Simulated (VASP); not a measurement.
These are SCAN meta-GGA, VASP's PBE PAW potentials (set 64) (plane waves; VASP) values and carry that method's errors.

Input for VASP

File POSCAR:
```
Na2S
1.0
  0.0000000000   3.2434586500   3.2434586500
  3.2434586500   0.0000000000   3.2434586500
  3.2434586500   3.2434586500   0.0000000000
Na S
2 1
Cartesian
  1.6217293250   1.6217293250   1.6217293250
  4.8651879750   4.8651879750   4.8651879750
  0.0000000000   0.0000000000   0.0000000000
```

KPOINTS:
```
Regular mesh
0
G
 7 7 7
```

KPOINTS_OPT:
```
k-points along high-symmetry lines
10
Line-mode
Reciprocal
  0.000000   0.000000   0.000000 ! GAMMA
  0.500000   0.000000   0.500000 ! X

  0.500000   0.000000   0.500000 ! X
  0.625000   0.250000   0.625000 ! U

  0.375000   0.375000   0.750000 ! K
  0.000000   0.000000   0.000000 ! GAMMA

  0.000000   0.000000   0.000000 ! GAMMA
  0.500000   0.500000   0.500000 ! L

  0.500000   0.500000   0.500000 ! L
  0.500000   0.250000   0.750000 ! W

  0.500000   0.250000   0.750000 ! W
  0.500000   0.000000   0.500000 ! X
```

**INCAR**
```
# general
SYSTEM   =  Na2S
PREC     =  Accurate
ENCUT    =  520
LREAL    =  .FALSE.
LASPH    =  .TRUE.

# electronic loop
EDIFF    =  1E-7
NELM     =  100
ALGO     =  Normal
LMIXTAU  =  .TRUE.

# smearing
ISMEAR   =  -5

# functional
METAGGA  =  SCAN

# ions
ISIF     =  2

# output
LWAVE    =  .FALSE.
LCHARG   =  .FALSE.
LORBIT   =  11
NEDOS    =  601

# other
LEFG     =  .TRUE.
```

POTCAR, in this order: Na_pv S (PBE.64 set). Program: vasp_std.

Output of the run:

OUTCAR:
```
 ion  position               nearest neighbor table
   1  0.250  0.250  0.250-
   2  0.750  0.750  0.750-
   3  0.000  0.000  0.000-
  LATTYP: Found a face centered cubic cell.
 ALAT       =     6.4869173000
 Subroutine PRICEL returns:
 Original cell was already a primitive cell.
 Subroutine GETGRP returns: Found 48 space group operations
The static configuration has the point symmetry O_h .
The dynamic configuration has the point symmetry O_h .
 Subroutine INISYM returns: Found 48 space group operations
 Subroutine IBZKPT returns following result:
 Found     20 irreducible k-points:

 Following reciprocal coordinates:
            Coordinates               Weight
  0.000000  0.000000  0.000000      1.000000
  0.142857  0.000000  0.000000      8.000000
  0.285714  0.000000  0.000000      8.000000
  0.428571  0.000000  0.000000      8.000000
  0.142857  0.142857  0.000000      6.000000
  0.285714  0.142857  0.000000     24.000000
  0.428571  0.142857  0.000000     24.000000
 -0.428571  0.142857  0.000000     24.000000
 -0.285714  0.142857  0.000000     24.000000
 -0.142857  0.142857  0.000000     12.000000
  0.285714  0.285714  0.000000      6.000000
  0.428571  0.285714  0.000000     24.000000
 -0.428571  0.285714  0.000000     24.000000
 -0.285714  0.285714  0.000000     12.000000
  0.428571  0.428571  0.000000      6.000000
 -0.428571  0.428571  0.000000     12.000000
  0.428571  0.285714  0.142857     24.000000
 -0.428571  0.285714  0.142857     48.000000
 -0.428571  0.428571  0.142857     24.000000
 -0.285714  0.428571  0.142857     24.000000
   k-points           NKPTS =     20   k-points in BZ     NKDIM =     20   number of bands    NBANDS=     14
   number of dos      NEDOS =    601   number of ions     NIONS =      3
   total plane-waves  NPLWV =  46656
   dimension x,y,z NGX =    36 NGY =   36 NGZ =   36
   dimension x,y,z NGXF=    72 NGYF=   72 NGZF=   72
   ions per type =               2   1
   PREC   = accura    normal or accurate (medium, high low for compatibility)
   ISTART =      0    job   : 0-new  1-cont  2-samecut
   ICHARG =      2    charge: 1-file 2-atom 10-const
   ISPIN  =      1    spin polarized calculation?
   LNONCOLLINEAR =      F non collinear calculations
   LSORBIT =      F    spin-orbit coupling
   INIWAV =      1    electr: 0-lowe 1-rand  2-diag
   ENCUT  =  520.0 eV  38.22 Ry    6.18 a.u.   8.53  8.53  8.53*2*pi/ulx,y,z
   NELM   =    100;   NELMIN=  2; NELMDL= -5     # of ELM steps
   EDIFF  = 0.1E-06   stopping-criterion for ELM
   LREAL  =      F    real-space projection
   NLSPLINE    = F    spline interpolate recip. space projectors
   LMAXMIX     =    2 max onsite mixed and CHGCAR
   VOSKOWN=      0    Vosko Wilk Nusair interpolation
   EDIFFG = 0.1E-05   stopping-criterion for IOM
   NSW    =      0    number of steps for IOM
   NBLOCK =      1;   KBLOCK =      1    inner block; outer block
   IBRION =     -1    ionic relax: 0-MD 1-quasi-New 2-CG
   NFREE  =      0    steps in history (QN), initial steepest desc. (CG)
   ISIF   =      2    stress and relaxation
   ISYM   =      2    0-nonsym 1-usesym 2-fastsym
   TEIN   =    0.0    initial temperature
   TEBEG  =    0.0;   TEEND  =   0.0 temperature during run
   SMASS  =  -3.00    Nose mass-parameter (am)
   PSTRESS=    0.0 pullay stress
   NELECT =      20.0000    total number of electrons
   EFERMI =   0.00;   METHOD = LEGACY
   ISMEAR =    -5;   SIGMA  =   0.20  broadening in eV -4-tet -1-fermi 0-gaus
   IALGO  =     38    algorithm
   LDIAG  =      T    sub-space diagonalisation (order eigenvalues)
   IMIX   =      4    mixing-type and parameters
     AMIX     =   0.40;   BMIX     =  1.00
...
```

File OSZICAR:
```
       N       E                     dE             d eps       ncg     rms          rms(c)
DAV:   1     0.137419489079E+03    0.13742E+03   -0.10967E+04   566   0.152E+03
DAV:   2    -0.119449932378E+02   -0.14936E+03   -0.14685E+03   590   0.390E+02
DAV:   3    -0.244166607090E+02   -0.12472E+02   -0.12420E+02   710   0.107E+02
DAV:   4    -0.246445810369E+02   -0.22792E+00   -0.22775E+00   662   0.158E+01
DAV:   5    -0.246493420245E+02   -0.47610E-02   -0.47608E-02   734   0.231E+00    0.388E+00
DAV:   6    -0.218653487595E+02    0.27840E+01   -0.21852E+00   614   0.133E+01    0.371E+00
DAV:   7    -0.215183144532E+02    0.34703E+00   -0.29898E-01   590   0.772E+00    0.232E+00
DAV:   8    -0.226963258376E+02   -0.11780E+01   -0.86128E-01   560   0.594E+00    0.107E+00
DAV:   9    -0.218580606616E+02    0.83827E+00   -0.48561E-01   572   0.551E+00    0.543E-01
DAV:  10    -0.218478128306E+02    0.10248E-01   -0.13613E-01   560   0.422E+00    0.404E-01
DAV:  11    -0.218669072798E+02   -0.19094E-01   -0.51596E-03   662   0.962E-01    0.312E-01
DAV:  12    -0.218698524197E+02   -0.29451E-02   -0.19165E-02   572   0.191E+00    0.864E-02
DAV:  13    -0.218864730745E+02   -0.16621E-01   -0.19993E-02   560   0.170E+00    0.130E-01
DAV:  14    -0.218867780194E+02   -0.30494E-03   -0.41767E-04   746   0.274E-01    0.135E-01
DAV:  15    -0.218858509646E+02    0.92705E-03   -0.27226E-04   566   0.205E-01    0.122E-01
DAV:  16    -0.218863848914E+02   -0.53393E-03   -0.20668E-03   560   0.758E-01    0.474E-02
DAV:  17    -0.218869375012E+02   -0.55261E-03   -0.27557E-03   560   0.713E-01    0.377E-02
DAV:  18    -0.218869509244E+02   -0.13423E-04   -0.38644E-05   584   0.655E-02    0.241E-02
DAV:  19    -0.218870610940E+02   -0.11017E-03   -0.66579E-05   566   0.955E-02    0.759E-03
DAV:  20    -0.218871301877E+02   -0.69094E-04   -0.48079E-05   560   0.788E-02    0.194E-02
DAV:  21    -0.218870953663E+02    0.34821E-04   -0.43413E-05   560   0.806E-02    0.683E-03
DAV:  22    -0.218870890489E+02    0.63174E-05   -0.30053E-06   572   0.197E-02    0.148E-03
DAV:  23    -0.218870951451E+02   -0.60962E-05   -0.45904E-06   566   0.264E-02    0.851E-04
DAV:  24    -0.218870960383E+02   -0.89319E-06   -0.17392E-07   666   0.603E-03    0.637E-04
DAV:  25    -0.218870964626E+02   -0.42433E-06   -0.79096E-08   442   0.431E-03    0.110E-03
DAV:  26    -0.218870985279E+02   -0.20653E-05   -0.40904E-08   448   0.275E-03    0.667E-04
DAV:  27    -0.218870991351E+02   -0.60717E-06   -0.16973E-08   442   0.190E-03    0.202E-04
DAV:  28    -0.218870988696E+02    0.26551E-06   -0.33283E-09   352   0.939E-04    0.123E-04
DAV:  29    -0.218870990237E+02   -0.15418E-06   -0.50062E-09   346   0.111E-03    0.680E-05
DAV:  30    -0.218870988563E+02    0.16746E-06   -0.20784E-09   352   0.635E-04    0.865E-05
DAV:  31    -0.218870988040E+02    0.52289E-07   -0.15551E-10   352   0.186E-04
   1 F= -.21887099E+02 E0= -.21887099E+02  d E =0.000000E+00
       N       E                     dE             ncg
       N       E                     dE             ncg
       N       E                     dE             ncg
```

**OUTCAR**
```
------------------------ aborting loop because EDIFF is reached ----------------------------------------
  FORCE on cell =-STRESS in cart. coord.  units (eV):
  Direction    XX          YY          ZZ          XY          YZ          ZX
  --------------------------------------------------------------------------------------
  Total       -0.0349345     -0.0349345     -0.0349345      0.0000000      0.0000000      0.0000000
  in kB       -0.8201814     -0.8201814     -0.8201814      0.0000000      0.0000000      0.0000000
  external PRESSURE =      -0.8201814 kB  Pullay stress =       0.0000000 kB
  volume of cell :       68.24
      direct lattice vectors                 reciprocal lattice vectors
     0.000000000  3.243458650  3.243458650    -0.154156428  0.154156428  0.154156428
     3.243458650  0.000000000  3.243458650     0.154156428 -0.154156428  0.154156428
     3.243458650  3.243458650  0.000000000     0.154156428  0.154156428 -0.154156428
 POSITION                                       TOTAL-FORCE (eV/Angst)
 -----------------------------------------------------------------------------------
      1.62173      1.62173      1.62173        -0.000000      0.000000      0.000000
      4.86519      4.86519      4.86519        -0.000000     -0.000000     -0.000000
      0.00000      0.00000      0.00000         0.000000      0.000000     -0.000000
 -----------------------------------------------------------------------------------
    total drift:                                0.000000      0.000000      0.000000
  FREE ENERGIE OF THE ION-ELECTRON SYSTEM (eV)
  ---------------------------------------------------
  free  energy   TOTEN  =       -21.8870988040 eV

  energy  without entropy=      -21.8870988040  energy(sigma->0) =      -21.88709880

 total charge

# of ion       s       p       d       tot
------------------------------------------
    1        0.064   5.990   0.000   6.055
    2        0.064   5.990   0.000   6.055
    3        1.300   2.465   0.000   3.765
--------------------------------------------------
tot          1.429  14.446   0.000  15.875
```
(Selected blocks of OUTCAR.)

The compound is Na2S in the antifluorite structure. It was relaxed first.
